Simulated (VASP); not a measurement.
Here is the system:

```xyz
16
Lattice="3.5058 0.0000 0.0000 0.0000 3.5058 0.0000 0.0000 0.0000 29.0056" Properties=species:S:1:pos:R:3 pbc="T T T"
Si     0.0000     0.0000     8.3676
Si     0.0000     0.0000    11.8734
Si     0.0000     0.0000    15.3793
Si     0.0000     0.0000    18.8851
Ni     1.7529     1.7529     8.3676
Ni     0.0000     1.7529    10.1205
Ni     1.7529     0.0000    10.1205
Ni     1.7529     1.7529    11.8734
Ni     0.0000     1.7529    13.6263
Ni     1.7529     0.0000    13.6263
Ni     1.7529     1.7529    15.3793
Ni     0.0000     1.7529    17.1322
Ni     1.7529     0.0000    17.1322
Ni     1.7529     1.7529    18.8851
Ni     0.0000     1.7529    20.6381
Ni     1.7529     0.0000    20.6381
```

The numbers are results of PBE GGA, VASP's PBE PAW potentials (set 64) (plane waves; VASP 6.6.1), not measurements. Run with PREC = Normal, EDIFF = 1E-5, 400 eV cut-off, 8×8×1 Γ-centred mesh, first-order Methfessel-Paxton smearing of 0.10 eV, potentials Si Ni.

Problem. The ions are relaxed. Which structure does the run end with?

Solution. 
```xyz
16
Lattice="3.5058 0.0000 0.0000 0.0000 3.5058 0.0000 0.0000 0.0000 29.0056" Properties=species:S:1:pos:R:3 pbc="T T T"
Si     0.0000     3.5058     8.5055
Si     0.0000     3.5058    11.9311
Si     0.0000     3.5058    15.4273
Si     0.0000     3.5058    18.9471
Ni     1.7529     1.7529     8.2850
Ni     0.0000     1.7529    10.0933
Ni     1.7529     0.0000    10.0933
Ni     1.7529     1.7529    11.8365
Ni     0.0000     1.7529    13.6173
Ni     1.7529     0.0000    13.6173
Ni     1.7529     1.7529    15.3695
Ni     0.0000     1.7529    17.1449
Ni     1.7529     0.0000    17.1449
Ni     1.7529     1.7529    18.8856
Ni     0.0000     1.7529    20.5731
Ni     1.7529     0.0000    20.5731
```

Problem. How much energy does the relaxation gain?

Solution. The energy (σ→0) changes by -10.7 meV/atom, in 8 ionic steps.

| step | E(σ→0) (eV) | max force (eV/Å) | pressure (GPa) | volume (Å³) |
|---|---|---|---|---|
| 1 | -90.9409 | 0.871 | -1.82 | 356.51 |
| 2 | -91.0292 | 0.659 | -1.62 | 356.51 |
| 3 | -91.0818 | 0.568 | -1.23 | 356.51 |
| 4 | -91.1071 | 0.148 | -1.18 | 356.51 |
| 5 | -91.1089 | 0.132 | -1.14 | 356.51 |
| 6 | -91.1109 | 0.052 | -1.16 | 356.51 |
| 7 | -91.1111 | 0.051 | -1.18 | 356.51 |
| 8 | -91.1121 | 0.028 | -0.88 | 356.51 |

The cell is a thin slab with vacuum, built from Ni3Si (L1_2): (100) face. The run is not spin-polarised, so no magnetic state was tried.
